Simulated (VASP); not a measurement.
Calculation: PBE GGA with D4 dispersion, VASP's PBE PAW potentials (set 64) (plane waves; VASP).

A VASP calculation is set up with these files.

File KPOINTS:
```
Automatic mesh
0
Gamma
5 5 4
0 0 0
```

**INCAR**
```
SYSTEM = Te
PREC = Accurate
ENCUT = 520
EDIFF = 1E-6
NELM = 100
ALGO = Normal
LREAL = .FALSE.
LASPH = .TRUE.
ISMEAR = 0
SIGMA = 0.05
GGA = PE
IVDW = 13
LMAXMIX = 4
LWAVE = .FALSE.
LCHARG = .FALSE.
IBRION = 2
ISIF = 3
NSW = 60
EDIFFG = -0.02
```

**POSCAR**
```
Te
1
    2.1834846715    -3.7819061064    -0.0000000000
    2.1834846715     3.7819061064     0.0000000000
   -0.0000000000     0.0000000000     5.8948572896
Te
3
Direct
  0.0000000000   0.2831446383   0.6666670000
  0.7168553617   0.7168553617   0.0000000000
  0.2831446383   0.0000000000   0.3333330000
```

POTCAR, in this order: Te (PBE.64 set). Program: vasp_std.

The resulting files:

### OUTCAR
```
 ion  position               nearest neighbor table
   1  0.000  0.283  0.667-   2 2.91   3 2.91   2 3.36   2 3.36   3 3.36   3 3.36
   2  0.717  0.717  0.000-   3 2.91   1 2.91   1 3.36   3 3.36   3 3.36   1 3.36
   3  0.283  0.000  0.333-   2 2.91   1 2.91   2 3.36   2 3.36   1 3.36   1 3.36
  LATTYP: Found a hexagonal cell.
 ALAT       =     4.3669690986
 C/A-ratio  =     1.3498738270
 Subroutine PRICEL returns:
 Original cell was already a primitive cell.
 Subroutine GETGRP returns: Found  6 space group operations
The static configuration has the point symmetry C_2 .
 The point group associated with its full space group is D_3 .
The dynamic configuration has the point symmetry C_2 .
 Subroutine INISYM returns: Found  6 space group operations
 Subroutine IBZKPT returns following result:
 Found     17 irreducible k-points:

 Following reciprocal coordinates:
            Coordinates               Weight
  0.000000  0.000000  0.000000      1.000000
  0.200000  0.000000  0.000000      6.000000
  0.400000  0.000000  0.000000      6.000000
  0.200000  0.200000  0.000000      6.000000
  0.400000  0.200000  0.000000      6.000000
  0.000000  0.000000  0.250000      2.000000
  0.200000  0.000000  0.250000      6.000000
  0.000000  0.200000  0.250000      6.000000
  0.400000  0.000000  0.250000      6.000000
  0.000000  0.400000  0.250000      6.000000
  0.200000  0.200000  0.250000     12.000000
  0.400000  0.200000  0.250000     12.000000
  0.000000  0.000000  0.500000      1.000000
  0.200000  0.000000  0.500000      6.000000
  0.400000  0.000000  0.500000      6.000000
  0.200000  0.200000  0.500000      6.000000
  0.400000  0.200000  0.500000      6.000000
   k-points           NKPTS =     17   k-points in BZ     NKDIM =     17   number of bands    NBANDS=     13
   number of dos      NEDOS =    301   number of ions     NIONS =      3
   total plane-waves  NPLWV =  49152
   dimension x,y,z NGX =    32 NGY =   32 NGZ =   48
...
```

### OSZICAR
```
       N       E                     dE             d eps       ncg     rms          rms(c)
DAV:   1     0.786152674697E+02    0.78615E+02   -0.66808E+03   442   0.111E+03
DAV:   2    -0.402725007175E+01   -0.82643E+02   -0.79721E+02   594   0.161E+02
DAV:   3    -0.927922647637E+01   -0.52520E+01   -0.51829E+01   527   0.445E+01
DAV:   4    -0.938146410769E+01   -0.10224E+00   -0.10197E+00   567   0.737E+00
DAV:   5    -0.938237382268E+01   -0.90971E-03   -0.90968E-03   545   0.668E-01    0.130E+01
DAV:   6    -0.937427274876E+01    0.81011E-02   -0.13787E-02   487   0.822E-01    0.814E+00
DAV:   7    -0.937460752947E+01   -0.33478E-03   -0.28840E-02   472   0.123E+00    0.261E-01
DAV:   8    -0.937427092283E+01    0.33661E-03   -0.48263E-03   442   0.449E-01    0.127E-01
DAV:   9    -0.937430078223E+01   -0.29859E-04   -0.13598E-04   587   0.908E-02    0.909E-02
DAV:  10    -0.937433145122E+01   -0.30669E-04   -0.39489E-05   447   0.457E-02    0.245E-02
DAV:  11    -0.937432907579E+01    0.23754E-05   -0.95435E-06   462   0.207E-02    0.874E-03
DAV:  12    -0.937432928824E+01   -0.21246E-06   -0.87776E-07   261   0.648E-03
   1 F= -.10860544E+02 E0= -.10860544E+02  d E =-.108605E+02
       N       E                     dE             d eps       ncg     rms          rms(c)
DAV:   1    -0.937126396606E+01    0.30651E-02   -0.71667E-02   442   0.139E+00    0.176E-01
DAV:   2    -0.937056754328E+01    0.69642E-03   -0.16361E-03   472   0.269E-01    0.118E-01
DAV:   3    -0.937027040760E+01    0.29714E-03   -0.46635E-04   472   0.119E-01    0.480E-02
DAV:   4    -0.937024299607E+01    0.27412E-04   -0.84872E-05   500   0.507E-02    0.758E-02
DAV:   5    -0.937024340664E+01   -0.41057E-06   -0.75533E-06   457   0.199E-02
   2 F= -.10862520E+02 E0= -.10862520E+02  d E =-.197603E-02
       N       E                     dE             d eps       ncg     rms          rms(c)
DAV:   1    -0.936356449411E+01    0.66785E-02   -0.29223E-01   442   0.281E+00    0.358E-01
DAV:   2    -0.936066480078E+01    0.28997E-02   -0.67414E-03   472   0.546E-01    0.232E-01
DAV:   3    -0.935940406371E+01    0.12607E-02   -0.20356E-03   472   0.247E-01    0.104E-01
DAV:   4    -0.935930299804E+01    0.10107E-03   -0.31117E-04   500   0.978E-02    0.157E-01
DAV:   5    -0.935930588230E+01   -0.28843E-05   -0.29893E-05   457   0.399E-02    0.141E-02
DAV:   6    -0.935930611372E+01   -0.23142E-06   -0.44846E-06   467   0.139E-02
   3 F= -.10863977E+02 E0= -.10863977E+02  d E =-.343385E-02
       N       E                     dE             d eps       ncg     rms          rms(c)
DAV:   1    -0.936590570972E+01   -0.65998E-02   -0.64874E-02   442   0.136E+00    0.404E-01
DAV:   2    -0.936567884489E+01    0.22686E-03   -0.16701E-03   492   0.267E-01    0.118E-01
DAV:   3    -0.936556055158E+01    0.11829E-03   -0.99741E-05   502   0.653E-02    0.612E-02
DAV:   4    -0.936549642811E+01    0.64123E-04   -0.12201E-04   472   0.630E-02    0.346E-02
DAV:   5    -0.936549762975E+01   -0.12016E-05   -0.79703E-06   482   0.187E-02    0.256E-02
DAV:   6    -0.936549824465E+01   -0.61490E-06   -0.37888E-07   226   0.527E-03
   4 F= -.10864733E+02 E0= -.10864733E+02  d E =-.755692E-03
```

File OUTCAR:
```
------------------------ aborting loop because EDIFF is reached ----------------------------------------
  Edisp (eV):   -1.49923
  FORCE on cell =-STRESS in cart. coord.  units (eV):
  Direction    XX          YY          ZZ          XY          YZ          ZX
  --------------------------------------------------------------------------------------
  Total       0.02043     0.02043     0.00014     0.00000     0.00000    -0.00000
  in kB       0.33918     0.33918     0.00234     0.00000     0.00000    -0.00000
  external pressure =        0.23 kB  Pullay stress =        0.00 kB
  volume of cell :       96.52
      direct lattice vectors                 reciprocal lattice vectors
     2.157445278 -3.736804564 -0.000000000     0.231755588 -0.133804161 -0.000000000
     2.157445278  3.736804564  0.000000000     0.231755588  0.133804161 -0.000000000
     0.000000000  0.000000000  5.986093732    -0.000000000 -0.000000000  0.167053849
 POSITION                                       TOTAL-FORCE (eV/Angst)
 -----------------------------------------------------------------------------------
      2.76602     -2.68273      3.99073         0.005518      0.009557      0.000000
      3.09775      0.00000      5.98609        -0.011035     -0.000000      0.000000
      2.76602      2.68273      1.99536         0.005518     -0.009557     -0.000000
 -----------------------------------------------------------------------------------
    total drift:                               -0.000188     -0.000393      0.000015
  FREE ENERGIE OF THE ION-ELECTRON SYSTEM (eV)
  ---------------------------------------------------
  free  energy   TOTEN  =       -10.8647331821 eV

  energy  without entropy=      -10.8647331821  energy(sigma->0) =      -10.86473318

 reached required accuracy - stopping structural energy minimisation
```
(Selected blocks of OUTCAR.)

CONTCAR:
```
Te
   1.00000000000000
     2.1574452779113811   -3.7368045638141321   -0.0000000000000000
     2.1574452779113811    3.7368045638141321    0.0000000000000000
     0.0000000000000000    0.0000000000000000    5.9860937320550160
  Te
     3
Direct
     0.9999999999996015    0.2820795451862216    0.6666669999999968
     0.7179204548141769    0.7179204548141769    1.0000000000000000
     0.2820795451862216    0.9999999999996015    0.3333330000000032
```

**OUTCAR**
```
 val. band max:        6.4609144259   @ k =   0.4000   0.2000   0.5000

 cond. band min:       6.9470168681   @ k =   0.0000   0.0000   0.5000


 Fermi energy:         6.7191725608

 k-point     1 :       0.0000    0.0000    0.0000
  band No.  band energies     occupation
      1      -7.2336      2.00000
      2      -3.8696      2.00000
      3      -3.8696      2.00000
      4       3.7167      2.00000
      5       4.0526      2.00000
      6       4.0526      2.00000
      7       4.9102      2.00000
      8       4.9102      2.00000
      9       5.5754      2.00000
     10       7.6381      0.00000
     11       7.6382      0.00000
     12       8.3673      0.00000
     13      11.5019      0.00000

 k-point     2 :       0.2000    0.0000    0.0000
  band No.  band energies     occupation
      1      -6.9213      2.00000
      2      -3.9376      2.00000
      3      -3.7639      2.00000
      4       2.1145      2.00000
      5       2.9009      2.00000
      6       3.3625      2.00000
      7       5.5426      2.00000
      8       5.6884      2.00000
      9       5.8585      2.00000
     10       7.3797      0.00000
     11       7.5769      0.00000
     12       8.0716      0.00000
     13      10.4965      0.00000

 k-point     3 :       0.4000    0.0000    0.0000
  band No.  band energies     occupation
      1      -6.1342      2.00000
      2      -4.4845      2.00000
      3      -3.5560      2.00000
      4       1.5010      2.00000
      5       2.0103      2.00000
      6       2.7475      2.00000
      7       3.3650      2.00000
      8       5.8148      2.00000
      9       5.9074      2.00000
     10       7.2411      0.00000
     11       7.3651      0.00000
     12       9.3453      0.00000
     13      10.0155      0.00000

 k-point     4 :       0.2000    0.2000    0.0000
  band No.  band energies     occupation
      1      -6.3557      2.00000
      2      -4.1149      2.00000
      3      -3.7953      2.00000
...
```

Unless said otherwise, spin-orbit coupling is left out, though it shifts the bands of the heavy elements here.

The compound is Te in the trig structure. This run relaxes it. Symmetry was kept, so distortions that lower it aren't found. The start is the result of an earlier pass. The band edges printed are only those on the 5×5×4 mesh, which misses the H point (1/3, 1/3, 1/2), near which trigonal tellurium has its band edges, so the gap read from them is too wide.
